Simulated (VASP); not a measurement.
Ho2PbC:

```
CELL_PARAMETERS angstrom
5.06363 0.00000 0.00000
-2.53181 4.38523 0.00000
0.00000 0.00000 4.84978
ATOMIC_POSITIONS crystal
Ho 0.33333 0.66667 0.00000
Ho 0.66667 0.33333 0.00000
Pb 0.00000 0.00000 0.00000
C 0.00000 0.00000 0.50000
```

The cell was generated, and may not be a known phase.

```yaml
Program: VASP 6.6.1
Task: relaxation of cell and atoms
Functional: PBE
Potentials_or_basis: VASP PAW PBE potentials, release 64 (Ho_3, Pb_d, C), 4f in core
Cutoff: 600 eV
k_mesh: 6 × 6 × 4
Occupations: gaussian, width 0.1 eV
Spin: no spin polarisation
```

At the start: pressure 9.3 GPa; volume 26.92 Å³/atom.

**Question.** How do energy, volume and symmetry change on relaxing?

**Answer.** Over 6 steps the energy falls by 241.6 meV/atom and the volume is 30.82 Å³/atom (+14.5 %); space group P6/mmm (No. 191, to 0.1 Å) before and after.

The path:
```
step  energy change (eV)  largest force (eV/Å)  pressure (GPa)  volume (Å³)
   1              0.0000                0.0000            9.31       107.69
   2             -0.8774                0.0000           -2.49       132.77
   3             -0.9505                0.0000           -0.67       125.60
   4             -0.9511                0.0000           -0.83       126.14
   5             -0.9660                0.0000           -0.10       123.63
   6             -0.9662                0.0000            0.02       123.27
```

Final structure:
```
Ho Pb C
1.0
     5.55350    0.00000    0.00000
    -2.77675    4.80947    0.00000
     0.00000    0.00000    4.61512
Ho Pb C
2 1 1
Direct
  0.33333 0.66667 0.00000
  0.66667 0.33333 0.00000
  0.00000 0.00000 0.00000
  0.00000 0.00000 0.50000
```

Cost: the PBE cell relaxation behind this (4 atoms in its input) needed 4 min of wall time on one MPI rank of Intel Xeon 6975P-C (Granite Rapids). Command: `mpirun -np 1 vasp_std > vasp.out`. The host was shared with other jobs, which can slow a run.
